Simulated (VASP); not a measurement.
# TiSn7O16 in VASP: single point with PBEsol

Aim: the single point of TiSn7O16 with PBEsol.

Program: VASP 6.6.1. These are calculated values, not measurements. Logs are shortened: lines on timing, memory, paths and dates and some standing lists are left out, and cuts for length are marked.

## Step 1: The cell of the first run

The typed cell holds 72 atoms: a = 9.497 Å, b = 9.497 Å, c = 9.540 Å, α = 90.00°, β = 90.00°, γ = 90.00°.

## Step 2: Single point, PBEsol

Input file INCAR:

```
PREC = Accurate
ENCUT = 520
EDIFF = 1E-6
ISMEAR = -1
SIGMA = 0.05
LREAL = Auto
LASPH = True
NELM = 60
ALGO = Normal
ISIF = 2
LWAVE = False
LCHARG = False
GGA = PS
ISYM = 0
NBANDS = 351
NCORE = 4
```

Input file KPOINTS:

```
Automatic mesh
0
Gamma
  1 1 1
  0.25 0.25 0.25
```

Input file POSCAR:

```
TiSn7O16
1.0
    9.4974100686      0.0000000000      0.0000000000
    0.0000000000      9.4973076732      0.0000000000
    0.0000000000      0.0000000000      9.5403177915
Sn Ti O
21 3 48
Direct
    0.9986710000      0.0018490000      0.0014980000
    0.0004220000      0.0001310000      0.3308270000
    0.9982480000      0.0022670000      0.6682990000
    0.0003890000      0.5003320000      0.0009600000
    0.9993840000      0.4993110000      0.3319200000
    0.9979560000      0.4978860000      0.6676970000
    0.5002790000      0.0002260000      0.0009750000
    0.5014680000      0.0014020000      0.3319340000
    0.5023820000      0.0023230000      0.6676950000
    0.5019250000      0.4985920000      0.0014970000
    0.5001980000      0.5003500000      0.3308200000
    0.5023230000      0.4981940000      0.6682920000
    0.2503120000      0.2502740000      0.1665700000
    0.2502690000      0.2502240000      0.4999570000
    0.2502600000      0.2502380000      0.8340080000
    0.2502450000      0.7501870000      0.4975800000
    0.2502020000      0.7501380000      0.8359310000
    0.7502670000      0.2502000000      0.5004930000
    0.7503360000      0.7502530000      0.1665630000
    0.7502950000      0.7502070000      0.4999500000
    0.7503010000      0.7502010000      0.8340030000
    0.2504470000      0.7503790000      0.1667320000
    0.7508780000      0.2507890000      0.1630040000
    0.7498880000      0.2498190000      0.8411880000
    0.1522260000      0.1537010000      0.0003490000
    0.1535890000      0.1525920000      0.3330320000
    0.1520320000      0.1542560000      0.6671350000
    0.1556740000      0.6556410000      0.0093450000
    0.1550790000      0.6550140000      0.3243350000
    0.1526430000      0.6526060000      0.6667110000
    0.6579800000      0.1579470000      0.0001390000
    0.6563070000      0.1562860000      0.3243460000
    0.6562720000      0.1562540000      0.6762450000
    0.6537840000      0.6521450000      0.0003380000
    0.6526570000      0.6535240000      0.3330270000
    0.6543390000      0.6519590000      0.6671290000
    0.3483660000      0.3467140000      0.0003660000
    0.3470890000      0.3478450000      0.3330620000
    0.3485250000      0.3461760000      0.6671290000
    0.3449050000      0.8448170000      0.0092540000
    0.3455560000      0.8454590000      0.3241730000
    0.3477930000      0.8476920000      0.6668270000
    0.8425900000      0.3425230000      0.0000120000
    0.8442600000      0.3441470000      0.3240220000
    0.8441940000      0.3440960000      0.6761580000
    0.8467860000      0.8483020000      0.0003620000
    0.8478890000      0.8470510000      0.3330560000
    0.8462260000      0.8484760000      0.6671260000
    0.0962040000      0.4011320000      0.1659890000
    0.0954220000      0.4017930000      0.4994890000
    0.0992590000      0.4049830000      0.8350250000
    0.1003150000      0.9001260000      0.1659570000
    0.0967750000      0.9037550000      0.4998810000
    0.0966020000      0.9039460000      0.8346350000
    0.6022750000      0.3984380000      0.1661540000
    0.5979780000      0.4025150000      0.4991440000
    0.6022120000      0.3980630000      0.8353720000
    0.5993080000      0.9042030000      0.1659690000
    0.5985550000      0.9049010000      0.4995760000
    0.5956430000      0.9013620000      0.8349960000
    0.4042530000      0.0992330000      0.1659790000
    0.4049460000      0.0984750000      0.4995760000
    0.4014090000      0.0955710000      0.8349950000
    0.4002000000      0.6002460000      0.1659450000
    0.4038040000      0.5967000000      0.4998750000
    0.4040030000      0.5965340000      0.8346390000
    0.8985100000      0.1022150000      0.1661540000
    0.9025670000      0.0978970000      0.4991440000
    0.8981260000      0.1021620000      0.8353870000
    0.9011980000      0.5961470000      0.1659980000
    0.9018500000      0.5953460000      0.4994840000
    0.9050430000      0.5991950000      0.8350160000
```

Potentials or basis: VASP PAW PBE potentials, release 64 (Sn_d, Ti_sv, O).

Started as:

```bash
$ cat potpaw_PBE.64/Sn_d/POTCAR potpaw_PBE.64/Ti_sv/POTCAR potpaw_PBE.64/O/POTCAR > POTCAR
$ mpirun -np 4 vasp_std > vasp.out
```

OUTCAR:

```text
PREC = Accurate
   ENCUT = 520
   EDIFF = 1E-6
   ISMEAR = -1
   LREAL = Auto
   LASPH = True
   NELM = 60
   ISIF = 2
   GGA = PS
   ISYM = 0

 ion  position               nearest neighbor table
   1  0.999  0.002  0.001-  25 2.05  46 2.05  54 2.06  67 2.07  52 2.08  69 2.08   2 3.14   3 3.18
                            19 3.71  13 3.71  15 3.72  21 3.72  17 3.73
   2  0.000  0.000  0.331-  47 2.05  26 2.05  52 2.07  53 2.07  68 2.07  67 2.08   1 3.14   3 3.22
                            19 3.71  13 3.71  16 3.71  14 3.73  20 3.73  18 3.73
   3  0.998  0.002  0.668-  27 2.05  48 2.05  68 2.06  54 2.06  53 2.08  69 2.08   1 3.18   2 3.22
                            18 3.70  15 3.71  21 3.71  14 3.72  20 3.72  17 3.74  16 3.76
   4  0.000  0.500  0.001-  49 2.05  70 2.05  51 2.05  72 2.05  28 2.09  43 2.12   5 3.16   6 3.18
                            17 3.71  19 3.71  13 3.71  21 3.72  15 3.72
   5  0.999  0.499  0.332-  49 2.05  70 2.05  50 2.06  71 2.06  44 2.09  29 2.09   4 3.16   6 3.20
                            13 3.71  19 3.71  18 3.71  14 3.72  20 3.72  16 3.72
   6  0.998  0.498  0.668-  72 2.06  51 2.06  50 2.07  71 2.07  45 2.07  30 2.08   4 3.18   5 3.20
                            18 3.69  15 3.71  21 3.71  14 3.72  20 3.72  17 3.75  16 3.76
   7  0.500  0.000  0.001-  61 2.05  58 2.05  63 2.05  60 2.05  40 2.09  31 2.12   8 3.16   9 3.18
                            17 3.71  13 3.71  19 3.71  15 3.72  21 3.72
   8  0.501  0.001  0.332-  61 2.05  58 2.05  59 2.06  62 2.06  32 2.08  41 2.10   7 3.16   9 3.20
                            18 3.71  19 3.71  13 3.71  20 3.72  14 3.72  16 3.73
   9  0.502  0.002  0.668-  63 2.06  60 2.06  62 2.06  59 2.06  33 2.07  42 2.08   7 3.18   8 3.20
[... 12 lines left out ...]
                             3 3.71  12 3.71   6 3.71   9 3.71   4 3.72   7 3.72   1 3.72  10 3.72
  16  0.250  0.750  0.498-  53 2.06  65 2.06  30 2.08  42 2.08  29 2.09  41 2.09  22 3.16  17 3.23
                             2 3.71  11 3.71   5 3.72   8 3.73   9 3.76  12 3.76   3 3.76   6 3.76
  17  0.250  0.750  0.836-  66 2.06  54 2.06  42 2.08  30 2.08  28 2.09  40 2.09  22 3.16  16 3.23
                             4 3.71   7 3.71   1 3.73  10 3.73  12 3.74   3 3.74   9 3.75   6 3.75
  18  0.750  0.250  0.500-  68 2.05  56 2.05  45 2.10  33 2.10  32 2.10  44 2.10  23 3.22  24 3.25
                             6 3.69   9 3.69   3 3.70  12 3.70   8 3.71   5 3.71  11 3.73   2 3.73
  19  0.750  0.750  0.167-  70 2.05  58 2.05  46 2.05  34 2.06  47 2.06  35 2.06  21 3.17  20 3.18
                             2 3.71  11 3.71   1 3.71  10 3.71   5 3.71   8 3.71   4 3.71   7 3.71
  20  0.750  0.750  0.500-  71 2.06  59 2.06  35 2.06  47 2.06  48 2.06  36 2.06  19 3.18  21 3.19
                             6 3.72   9 3.72   5 3.72   8 3.72  12 3.72   3 3.72  11 3.73   2 3.73
  21  0.750  0.750  0.834-  72 2.05  60 2.05  34 2.06  46 2.06  36 2.06  48 2.06  19 3.17  20 3.19
                            12 3.71   3 3.71   6 3.71   9 3.71   4 3.72   7 3.72  10 3.72   1 3.72
  22  0.250  0.750  0.167-  40 1.97  28 1.97  41 1.97  29 1.98  52 2.01  64 2.01  17 3.16  16 3.16

  23  0.751  0.251  0.163-  44 1.98  43 1.98  67 1.99  55 1.99  31 1.99  32 2.00  18 3.22
  24  0.750  0.250  0.841-  31 1.96  43 1.96  69 1.99  57 1.99  33 2.01  45 2.02  18 3.25
  25  0.152  0.154  0.000-   1 2.05  13 2.06  15 2.06
  26  0.154  0.153  0.333-   2 2.05  13 2.06  14 2.06
  27  0.152  0.154  0.667-   3 2.05  15 2.06  14 2.06
  28  0.156  0.656  0.009-  22 1.97  17 2.09   4 2.09
  29  0.155  0.655  0.324-  22 1.98  16 2.09   5 2.09
[... 283 lines left out ...]
  Thomas-Fermi vector in A             =   2.581832
   LORBIT       =      0    0 simple, 1 ext, 2 COOP (PROOUT), +10 PAW based schemes
   GGA     = PS    functional components
   LHFCALC =     F    Hartree Fock is set to
   AEXX    =    0.0000 exact exchange contribution
   IVDW    =     0    specifies the selected vdW correction
   LEPSILON=     F    determine dielectric tensor
   LRPA    =     F    only Hartree local field effects (RPA)
 non-spin polarized calculation
  energy-cutoff  :      520.00
  volume of cell :      860.54
 maximum number of plane-waves:     23162
 NGX is ok and might be reduce to    70
   NGX = 35   NGY = 35   NGZ = 35

 number of electron     617.9999975 magnetization

 Free energy of the ion-electron system (eV)
  ---------------------------------------------------
  ext. energy  EPLUGINS =         0.00000000
  ---------------------------------------------------
  free energy    TOTEN  =      -499.81609824 eV

  energy without entropy =     -499.81609824  energy(sigma->0) =     -499.81609824

 E-fermi :   6.7440     XC(G=0): -11.4573

 val. band max:        5.5411118805   @ k =   0.2500   0.2500   0.2500
 cond. band min:       7.9135585677   @ k =   0.2500  -0.2500  -0.2500
 fundamental gap:      2.3724466873
 Fermi energy:         6.7439947887

 k-point     1 :       0.2500    0.2500    0.2500
  band No.  band energies     occupation
      1     -50.9730      2.00000
      2     -50.9322      2.00000
      3     -50.9105      2.00000
      4     -27.4337      2.00000
      5     -27.3261      2.00000
      6     -27.3204      2.00000
[... 1285 lines left out ...]
    320       9.3769      0.00000
    321       9.4748      0.00000
 [bands above 321 left out]

------------------------ aborting loop because EDIFF is reached ----------------------------------------

  FORCE on cell =-STRESS in cart. coord.  units (eV):
  Direction    XX          YY          ZZ          XY          YZ          ZX
  --------------------------------------------------------------------------------------
  -------------------------------------------------------------------------------------
  Total        2.9791767      3.0030696      4.6403897      1.0593507     -0.0141160     -0.0128545
  in kB        5.5467463      5.5912310      8.6396570      1.9723402     -0.0262817     -0.0239329
  external PRESSURE =       6.5925448 kB  Pullay stress =       0.0000000 kB

 VOLUME and BASIS-vectors are now :
 -----------------------------------------------------------------------------
  energy-cutoff  :      520.00
  volume of cell :      860.54
      direct lattice vectors                 reciprocal lattice vectors
     9.497410069  0.000000000  0.000000000     0.105291863  0.000000000  0.000000000
     0.000000000  9.497307673  0.000000000     0.000000000  0.105292998  0.000000000
     0.000000000  0.000000000  9.540317791     0.000000000  0.000000000  0.104818311

 POSITION                                       TOTAL-FORCE (eV/Angst)
 -----------------------------------------------------------------------------------
      9.48479      0.01756      0.01429        -0.003424     -0.000463     -0.002539
      0.00401      0.00124      3.15619         0.004155      0.003215      0.008284
      9.48077      0.02153      6.37578        -0.007717      0.000589     -0.004729
      0.00369      4.75181      0.00916         0.000609      0.002285     -0.005949
      9.49156      4.74211      3.16662        -0.002273     -0.006307     -0.006286
      9.47800      4.72858      6.37004         0.009039      0.011852      0.010377
[... 64 lines left out ...]
      8.56524      5.65418      4.76524        -0.011653      0.010128     -0.000848
      8.59556      5.69074      7.96632        -0.014375      0.012794     -0.003001
 -----------------------------------------------------------------------------------
    total drift:                                0.047770      0.019126      0.020962

  FREE ENERGIE OF THE ION-ELECTRON SYSTEM (eV)
  ---------------------------------------------------
  free  energy   TOTEN  =      -499.8160982417 eV

  energy  without entropy=     -499.8160982415  energy(sigma->0) =     -499.81609824
```

Run time: 29 min. Hardware: 4 MPI ranks of AMD EPYC 7R43 (Zen 3), shared host; peak memory 0.35 GiB.

Results:

```yaml
Free_energy: -499.8161 eV
Pressure: 0.7 GPa
Largest_force: 0.043 eV/Å
Band_gap_on_the_k_mesh: 2.37 eV (least direct gap 2.38 eV)
```

Forces in eV/Å, atoms in the order of the input:
```
Sn  -0.003  0.000 -0.003
Sn   0.004  0.003  0.008
Sn  -0.008  0.001 -0.005
Sn   0.001  0.002 -0.006
Sn  -0.002 -0.006 -0.006
Sn   0.009  0.012  0.010
Sn   0.002  0.001  0.002
Sn  -0.002 -0.001 -0.011
Sn  -0.010 -0.010  0.015
Sn  -0.001 -0.002 -0.002
Sn   0.005  0.004  0.008
Sn   0.005 -0.007 -0.004
Sn   0.006 -0.007 -0.002
Sn   0.003 -0.005 -0.003
Sn   0.006 -0.005  0.000
Sn   0.012  0.009 -0.001
Sn   0.003  0.000  0.000
Sn  -0.004 -0.003 -0.011
Sn  -0.003  0.003 -0.003
Sn  -0.003 -0.001 -0.003
Sn  -0.003  0.004  0.000
Ti  -0.006 -0.006 -0.021
Ti  -0.027 -0.022  0.020
Ti   0.001  0.002  0.009
O   -0.014 -0.004 -0.003
O   -0.008 -0.008  0.004
O   -0.012  0.000  0.001
O   -0.016 -0.018  0.013
O   -0.012 -0.011 -0.003
O   -0.019 -0.018 -0.010
O   -0.008 -0.009 -0.009
O    0.007  0.006 -0.004
O   -0.001 -0.002  0.006
O   -0.004 -0.014 -0.002
O   -0.007 -0.007  0.004
O   -0.002 -0.011  0.001
O    0.016  0.010 -0.004
O    0.002  0.007  0.004
O    0.010  0.004 -0.002
O    0.014  0.015  0.017
O    0.010  0.012  0.013
O    0.017  0.018 -0.018
O    0.012  0.014  0.008
O    0.015  0.017  0.017
O   -0.003 -0.002  0.004
O    0.010  0.016 -0.003
O    0.008  0.002  0.004
O    0.005  0.010 -0.003
O    0.016 -0.022  0.000
O    0.009 -0.012  0.000
O    0.012 -0.014 -0.003
O    0.031 -0.029 -0.002
O    0.007 -0.005  0.004
O    0.006 -0.008  0.004
O    0.023 -0.023  0.001
O    0.016 -0.011 -0.007
O    0.016 -0.012 -0.008
O    0.019 -0.015  0.001
O    0.011 -0.009  0.000
O    0.011 -0.021 -0.001
O   -0.016  0.020  0.001
O   -0.009  0.011 -0.001
O   -0.021  0.011 -0.001
O   -0.029  0.031 -0.003
O   -0.005  0.008  0.003
O   -0.008  0.007  0.004
O   -0.022  0.022  0.000
O   -0.012  0.017 -0.006
O   -0.012  0.016 -0.008
O   -0.022  0.016  0.000
O   -0.012  0.010 -0.001
O   -0.014  0.013 -0.003
```

Stress tensor (GPa, compression positive):
```
0.55 0.20 0.00
0.20 0.56 0.00
0.00 0.00 0.86
```

Caveat: the k points lie up to 0.66 Å⁻¹ apart; the PAW data sets were made with another functional, which shifts forces and pressure a little; spin-orbit coupling is left out, which moves the levels of the heavy elements; a shifted mesh leaves out Γ, where band edges can lie.
